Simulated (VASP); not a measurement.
Method: PBE GGA, VASP's PBE PAW potentials (set 64) (plane waves; VASP).

The input files of a VASP run:

**INCAR**
```
! general
SYSTEM  = Ag
PREC    = Accurate
ENCUT   = 400
LREAL   = .FALSE.
LASPH   = .TRUE.
NELECT  = 10.9

! electronic loop
EDIFF   = 1E-6
NELM    = 100
ALGO    = Normal
LMAXMIX = 4

! smearing
ISMEAR  = 0
SIGMA   = 0.05

! functional
GGA     = PE

! ions
ISIF    = 2

! output
LWAVE   = .FALSE.
LCHARG  = .FALSE.
```

File KPOINTS:
```
K-points
0
G
14 14 14
0 0 0
```

File POSCAR:
```
Ag
1
    0.0000000000     2.0992770000     2.0088190000
    2.0882910000     0.0000000000     2.0088190000
    2.0882910000     2.0992770000     0.0000000000
Ag
1
Direct
  0.0000000000   0.0000000000   0.0000000000
```

POTCAR, in this order: Ag (PBE.64 set). Program: vasp_std.

Output of the run:

OSZICAR:
```
       N       E                     dE             d eps       ncg     rms          rms(c)
DAV:   1     0.323546773915E+02    0.32355E+02   -0.48561E+03  8529   0.871E+02
DAV:   2    -0.351830773344E+01   -0.35873E+02   -0.33830E+02  7880   0.174E+02
DAV:   3    -0.378186247546E+01   -0.26355E+00   -0.26339E+00  8914   0.181E+01
DAV:   4    -0.378237568902E+01   -0.51321E-03   -0.51321E-03  8411   0.745E-01
DAV:   5    -0.378237940030E+01   -0.37113E-05   -0.37110E-05  8533   0.577E-02    0.473E+00
DAV:   6    -0.350006143202E+01    0.28232E+00   -0.15545E+00  7868   0.129E+01    0.316E+00
DAV:   7    -0.349648542238E+01    0.35760E-02   -0.24744E-03  8209   0.645E-01    0.180E+00
DAV:   8    -0.349457583103E+01    0.19096E-02   -0.62179E-04  7946   0.272E-01    0.213E-02
DAV:   9    -0.349459114941E+01   -0.15318E-04   -0.11258E-05  9028   0.361E-02    0.109E-02
DAV:  10    -0.349459370561E+01   -0.25562E-05   -0.14413E-06  8348   0.144E-02    0.143E-03
DAV:  11    -0.349459374228E+01   -0.36677E-07   -0.24334E-08  4047   0.152E-03
   1 F= -.34945937E+01 E0= -.34942435E+01  d E =-.700426E-03
```

File OUTCAR:
```
------------------------ aborting loop because EDIFF is reached ----------------------------------------
  FORCE on cell =-STRESS in cart. coord.  units (eV):
  Direction    XX          YY          ZZ          XY          YZ          ZX
  --------------------------------------------------------------------------------------
  Total       -1.2364215     -1.2541000     -1.1844912      0.0000000      0.0000000      0.0000000
  in kB     -112.4722989   -114.0804428   -107.7484028      0.0000000      0.0000000      0.0000000
  external PRESSURE =    -111.4337148 kB  Pullay stress =       0.0000000 kB
  volume of cell :       17.61
      direct lattice vectors                 reciprocal lattice vectors
     0.000000000  2.099277000  2.008819000    -0.239430233  0.238177239  0.248902465
     2.088291000  0.000000000  2.008819000     0.239430233 -0.238177239  0.248902465
     2.088291000  2.099277000  0.000000000     0.239430233  0.238177239 -0.248902465
 POSITION                                       TOTAL-FORCE (eV/Angst)
 -----------------------------------------------------------------------------------
      0.00000      0.00000      0.00000         0.000000      0.000000      0.000000
 -----------------------------------------------------------------------------------
    total drift:                                0.000000     -0.000000      0.000000
  FREE ENERGIE OF THE ION-ELECTRON SYSTEM (eV)
  ---------------------------------------------------
  free  energy   TOTEN  =        -3.4945937423 eV

  energy  without entropy=       -3.4938933160  energy(sigma->0) =       -3.49424353
```
(Selected blocks of OUTCAR.)

OUTCAR:
```
 val. band max:        7.6795179899   @ k =   0.1429  -0.3571   0.0714

 cond. band min:       7.6909271575   @ k =  -0.3571   0.1429   0.0714


 Fermi energy:         7.6906026939

 k-point     1 :       0.0000    0.0000    0.0000
  band No.  band energies     occupation
      1       0.5373      2.00000
      2       3.2205      2.00000
      3       3.2541      2.00000
      4       3.4759      2.00000
      5       4.1542      2.00000
      6       4.4001      2.00000
      7      24.0614      0.00000
      8      27.2216      0.00000
      9      27.2809      0.00000

 k-point     2 :       0.0714    0.0000    0.0000
  band No.  band energies     occupation
      1       0.6923      2.00000
      2       3.2249      2.00000
      3       3.2832      2.00000
      4       3.4910      2.00000
      5       4.1450      2.00000
      6       4.3798      2.00000
      7      24.0493      0.00000
      8      26.1468      0.00000
      9      27.2998      0.00000

 k-point     3 :       0.1429    0.0000   -0.0000
  band No.  band energies     occupation
      1       1.1251      2.00000
      2       3.2048      2.00000
      3       3.3691      2.00000
      4       3.5562      2.00000
      5       4.1508      2.00000
      6       4.3444      2.00000
      7      22.9256      0.00000
      8      24.9534      0.00000
      9      27.3824      0.00000

 k-point     4 :       0.2143    0.0000   -0.0000
  band No.  band energies     occupation
      1       1.6703      2.00000
      2       3.3320      2.00000
      3       3.4116      2.00000
      4       3.6164      2.00000
      5       4.2607      2.00000
      6       4.3719      2.00000
      7      20.3401      0.00000
      8      24.7436      0.00000
      9      27.2927      0.00000

 k-point     5 :       0.2857    0.0000    0.0000
  band No.  band energies     occupation
      1       1.9451      2.00000
      2       3.3609      2.00000
      3       3.5880      2.00000
...
```

The cell is charged (0.1 electron removed), with a uniform compensating background, so its total energy and pressure are not those of neutral silver.

The crystal is fcc Ag with its lattice strained to face-centred orthorhombic (Fmmm). The cell was not relaxed at this level. The run is one of a series of settings (ISMEAR = 0, NELECT = 10.9, SIGMA = 0.05 against the base run), some of them coarse on purpose.
